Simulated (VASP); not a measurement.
Input:

```xyz
2
Lattice="0.0000 2.7462 2.7462 2.7462 0.0000 2.7462 2.7462 2.7462 0.0000" Properties=species:S:1:pos:R:3 pbc="T T T"
Cd     0.0000     0.0000     0.0000
S      2.7462     2.7462     2.7462
```

All values below come from PBE GGA with spin-orbit coupling, VASP's PBE PAW potentials (set 64) (plane waves; VASP). Settings: 400 eV cut-off, 6×6×6 Γ-centred mesh, Gaussian smearing of 0.050 eV, potentials Cd S.

Q: What does the run give for the energy per atom (σ→0)?

A: 
The energy per atom (σ→0) comes out as -2.947 eV/atom.

Total energies compare only between runs with the same potentials, cut-off and functional.

The structure comes from a computed database's CdS entry (Fm-3m); how it stands against other phases isn't given here. It was relaxed first.
